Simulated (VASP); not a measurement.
A convergence study with VASP on Ir (fcc): one setting is varied, all else stays as given below, so the limit is that of these other settings.

```
CELL_PARAMETERS angstrom
      0.00000     1.92000     1.92000
      1.92000     0.00000     1.92000
      1.92000     1.92000     0.00000
ATOMIC_POSITIONS crystal
  Ir 0.00000 0.00000 0.00000
```

The numbers are results of LDA (Ceperley-Alder, Perdew-Zunger), VASP's LDA PAW potentials (set 64) (plane waves; VASP 6.6.1), not measurements. The tightest run used: 550 eV cut-off, 26×26×26 Γ-centred mesh, first-order Methfessel-Paxton smearing of 0.10 eV, potentials Ir.

```csv
setting,E (eV/atom),pressure (GPa),irreducible k-points
1×1×1 mesh,-19.0748,-63.41,1
2×2×2 mesh,-5.4072,71.97,3
3×3×3 mesh,-8.9911,19.51,4
4×4×4 mesh,-10.8199,-16.33,8
5×5×5 mesh,-10.0664,-2.10,10
6×6×6 mesh,-10.2550,-5.53,16
7×7×7 mesh,-10.3975,-7.54,20
8×8×8 mesh,-10.2427,-4.96,29
9×9×9 mesh,-10.3440,-6.88,35
10×10×10 mesh,-10.3240,-6.32,47
11×11×11 mesh,-10.2908,-5.85,56
12×12×12 mesh,-10.3400,-6.77,72
```

### Question
These are the cheaper rows. Estimate the results at 26×26×26 mesh, and how far the last row shown lies from them.

### Answer

```tsv
quantity	tightest run	last row shown is off by
E (eV/atom)	-10.3226	-0.0174
pressure (GPa)	-6.37	-0.40
```

The compound is Ir in the fcc structure. The cell was not relaxed at this level.
